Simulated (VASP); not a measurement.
Level of theory: HSE06 screened hybrid, VASP's PBE PAW potentials (set 64) (plane waves; VASP).

A VASP calculation is set up with these files.

**POSCAR**
```
CaMg31O32
1
    8.4869590160     0.0000000000     0.0000000000
    0.0000000000     8.4869590160     0.0000000000
    0.0000000000     0.0000000000     8.4869590160
Mg O Ca
31 32 1
Direct
  0.5000938015   0.9997921040   0.0003678836
  0.7503178145   0.2497154345   0.0003777726
  0.7502661855   0.0000639634   0.2499689843
  0.0000110561   0.0000313077   0.0000753937
  0.2497047387   0.2495696080   0.0004710195
  0.5000685435   0.4996387029   0.0008979043
  0.7505129778   0.7503240316   0.0006186985
  0.2494387983   0.9996746496   0.2497941641
  0.4998087059   0.2466408358   0.2477160956
  0.7528456547   0.4997751329   0.2478871645
  0.5000927440   0.9995860960   0.5001871391
  0.7530047579   0.2469178560   0.5006035583
  0.7506826990   0.9998480869   0.7506369352
  0.9999929974   0.5000173519   0.0004949939
  0.2496352587   0.7502121997   0.0004108090
  0.9998842763   0.2497656694   0.2501216202
  0.2468525110   0.4998517815   0.2477374559
  0.4998776311   0.7525256918   0.2473775100
  0.0000606632   0.9998548719   0.5001221239
  0.2469516729   0.2466800476   0.5004619315
  0.7528836034   0.7529162662   0.5002462272
  0.2498413190   0.9998854947   0.7505997683
  0.5002803212   0.2465548500   0.7534308997
  0.7529494106   0.5002136988   0.7537242777
  0.9998526329   0.7501533072   0.2499966598
  0.0000529756   0.5001834208   0.5008245014
  0.2474137527   0.7526896298   0.5003110396
  0.0002068352   0.2498330076   0.7506963660
  0.2475076010   0.4999378610   0.7536617354
  0.5002173789   0.7528307591   0.7536233066
  0.0003551650   0.7502684007   0.7504375255
  0.7497319210   0.2501079535   0.2508718996
  0.9998260010   0.4999696897   0.2485528788
  0.0000800995   0.2479094343   0.5005521536
  0.2499483450   0.2499758226   0.2506037330
  0.4998069200   0.4995384317   0.2383405161
  0.7497563104   0.7496546615   0.2505269944
  0.9998060902   0.9999395097   0.2497038775
  0.5000954417   0.2369265055   0.5006105814
  0.7625819762   0.5000586493   0.5007804085
  0.0001475795   0.7519706881   0.5002601458
  0.7499293099   0.2501744257   0.7502482689
  0.0002762715   0.5000828073   0.7525876416
  0.9999047682   0.2496638242   0.0002540677
  0.2500133565   0.7496344502   0.2504684594
  0.4999094166   0.9997397630   0.2482621768
  0.2375284095   0.4998954196   0.5006749598
  0.5000255715   0.7620924388   0.5002548577
  0.7521266673   0.9997393377   0.5002250041
  0.2505865947   0.2500409275   0.7503284766
  0.5002305241   0.4999293255   0.7634457131
  0.7501203798   0.7499041399   0.7502919641
  0.0002756763   0.0000187954   0.7505385043
  0.5001097924   0.2476642028   0.0006268502
  0.7520232813   0.4999039067   0.0007572992
  0.0000903014   0.7503742322   0.0002130795
  0.2480435781   0.9997273507   0.5002041550
  0.2504627158   0.7497077769   0.7502035605
  0.5002331259   0.9995464644   0.7524094885
  0.2479978920   0.4999054992   0.0006679053
  0.5000864797   0.7518537228   0.0005671341
  0.7505906768   0.0001536878   0.0003968695
  0.2495070150   0.9998770725   0.0001822193
  0.5000150274   0.4994999642   0.5008856909
```

File KPOINTS:
```
K-points
0
Gamma
1 1 1
```

**INCAR**
```
AEXX=0.25
ALGO=Normal
EDIFF=1E-5
ENCUT=400
GGA=PE
HFSCREEN=0.2
ISIF=0
ISMEAR=0
ISPIN=2
ISYM=0
LASPH=.TRUE.
LCHARG=.FALSE.
LHFCALC=.TRUE.
LORBIT=10
LREAL=Auto
LWAVE=.FALSE.
MAGMOM=64*0.0156
NELECT=265.0
NELM=50
NELMIN=4
NUPDOWN=1
PREC=Normal
PRECFOCK=Fast
SIGMA=0.05
SYSTEM=CaMg31O32
```

POTCAR, in this order: Mg O Ca_sv (PBE.64 set). Program: vasp_gam. Read from the step before: WAVECAR.

What VASP printed:

OSZICAR:
```
       N       E                     dE             d eps       ncg     rms          rms(c)
DAV:   1    -0.448011290918E+03   -0.44801E+03   -0.80464E+00   696   0.832E+00    0.167E+00
DAV:   2    -0.448074932079E+03   -0.63641E-01   -0.20226E-01   744   0.118E+00    0.107E+00
DAV:   3    -0.448055506004E+03    0.19426E-01   -0.19314E-02   755   0.403E-01    0.675E-01
DAV:   4    -0.448051093411E+03    0.44126E-02   -0.67563E-03   803   0.202E-01    0.443E-01
DAV:   5    -0.448049440392E+03    0.16530E-02   -0.80730E-04   803   0.109E-01    0.258E-01
DAV:   6    -0.448048868988E+03    0.57140E-03   -0.36014E-04   803   0.674E-02    0.144E-01
DAV:   7    -0.448048678768E+03    0.19022E-03   -0.69760E-05   806   0.319E-02    0.845E-02
DAV:   8    -0.448048612528E+03    0.66240E-04   -0.27587E-05   566   0.195E-02    0.506E-02
DAV:   9    -0.448048590623E+03    0.21905E-04   -0.12128E-05   438   0.129E-02    0.304E-02
DAV:  10    -0.448048583291E+03    0.73321E-05   -0.43649E-06   382   0.804E-03
   1 F= -.44804858E+03 E0= -.44804858E+03  d E =-.230946E-18  mag=     1.0000
```

OUTCAR:
```
------------------------ aborting loop because EDIFF is reached ----------------------------------------
  volume of cell :      611.30
      direct lattice vectors                 reciprocal lattice vectors
     8.486959016  0.000000000  0.000000000     0.117827834  0.000000000  0.000000000
     0.000000000  8.486959016  0.000000000     0.000000000  0.117827834  0.000000000
     0.000000000  0.000000000  8.486959016     0.000000000  0.000000000  0.117827834
  FREE ENERGIE OF THE ION-ELECTRON SYSTEM (eV)
  ---------------------------------------------------
  free  energy   TOTEN  =      -448.0485832910 eV

  energy  without entropy=     -448.0485832910  energy(sigma->0) =     -448.04858329

  exchange ACFDT corr.  =         0.00000000  see jH, gK, PRB 81, 115126

 total charge

# of ion       s       p       d       tot
------------------------------------------
    1        0.150   0.176   0.076   0.402
    2        0.149   0.171   0.073   0.393
    3        0.149   0.171   0.073   0.393
    4        0.149   0.173   0.074   0.396
    5        0.149   0.171   0.073   0.393
    6        0.150   0.187   0.079   0.417
    7        0.149   0.171   0.073   0.393
    8        0.149   0.171   0.073   0.393
    9        0.149   0.172   0.074   0.395
   10        0.149   0.172   0.074   0.395
   11        0.150   0.187   0.079   0.417
   12        0.149   0.172   0.074   0.395
   13        0.149   0.171   0.073   0.393
   14        0.150   0.176   0.076   0.402
   15        0.149   0.171   0.073   0.393
   16        0.149   0.171   0.073   0.393
   17        0.149   0.172   0.074   0.395
   18        0.149   0.172   0.074   0.395
   19        0.150   0.176   0.076   0.402
   20        0.149   0.172   0.073   0.395
   21        0.149   0.172   0.074   0.395
   22        0.149   0.171   0.073   0.393
   23        0.149   0.172   0.074   0.395
   24        0.149   0.172   0.073   0.395
   25        0.149   0.171   0.073   0.393
   26        0.150   0.187   0.079   0.417
   27        0.149   0.172   0.074   0.395
   28        0.149   0.171   0.073   0.393
   29        0.149   0.172   0.074   0.395
   30        0.149   0.172   0.074   0.395
   31        0.149   0.171   0.073   0.393
   32        1.579   3.583   0.000   5.161
   33        1.578   3.590   0.000   5.168
   34        1.578   3.590   0.000   5.168
   35        1.579   3.582   0.000   5.161
   36        1.580   3.589   0.000   5.169
   37        1.579   3.583   0.000   5.161
   38        1.578   3.585   0.000   5.163
   39        1.580   3.589   0.000   5.170
   40        1.580   3.589   0.000   5.169
   41        1.578   3.590   0.000   5.168
   42        1.579   3.582   0.000   5.161
   43        1.578   3.590   0.000   5.168
   44        1.578   3.585   0.000   5.163
   45        1.579   3.583   0.000   5.162
   46        1.578   3.590   0.000   5.168
   47        1.580   3.589   0.000   5.169
   48        1.580   3.589   0.000   5.169
   49        1.578   3.590   0.000   5.168
   50        1.579   3.582   0.000   5.161
   51        1.580   3.589   0.000   5.169
   52        1.579   3.582   0.000   5.161
   53        1.578   3.585   0.000   5.163
   54        1.578   3.590   0.000   5.168
   55        1.578   3.590   0.000   5.168
   56        1.578   3.585   0.000   5.163
   57        1.578   3.590   0.000   5.168
   58        1.579   3.583   0.000   5.161
   59        1.578   3.590   0.000   5.168
   60        1.578   3.590   0.000   5.168
   61        1.578   3.590   0.000   5.168
   62        1.578   3.585   0.000   5.163
   63        1.578   3.585   0.000   5.163
   64        2.061   5.936   0.385   8.383
--------------------------------------------------
tot         57.197 126.106   2.688 185.991

 magnetization (x)

# of ion       s       p       d       tot
------------------------------------------
    1        0.007   0.000   0.000   0.007
    2        0.009   0.000   0.000   0.009
    3        0.009   0.000   0.000   0.009
    4        0.008   0.000  -0.000   0.008
    5        0.009   0.000   0.000   0.009
    6        0.006   0.000   0.000   0.006
    7        0.009   0.000   0.000   0.009
    8        0.009   0.000   0.000   0.009
    9        0.009   0.000   0.000   0.009
   10        0.009   0.000   0.000   0.009
   11        0.006   0.000   0.000   0.006
   12        0.009   0.000   0.000   0.009
   13        0.009   0.000   0.000   0.009
   14        0.007   0.000   0.000   0.007
   15        0.009   0.000   0.000   0.009
   16        0.009   0.000   0.000   0.009
   17        0.009   0.000   0.000   0.009
   18        0.009   0.000   0.000   0.009
   19        0.007   0.000   0.000   0.007
   20        0.009   0.000   0.000   0.009
   21        0.009   0.000   0.000   0.009
...
```
(Selected blocks of OUTCAR.)

The cell is charged, with a uniform compensating background. The supercell is sampled at Γ alone, which is coarse: total energies, pressure and levels can be off, energies of defects by several tenths of an eV.

The cell is a supercell with a defect, built from MgO (rock salt): Ca_Mg, charge -1. Ca has the same valence as Mg, and the small, even site moments show that the extra electron is spread over the whole cell, in the host's conduction band. So this isn't a localised charge state of the defect. The cell's shape comes from a PBE relaxation.
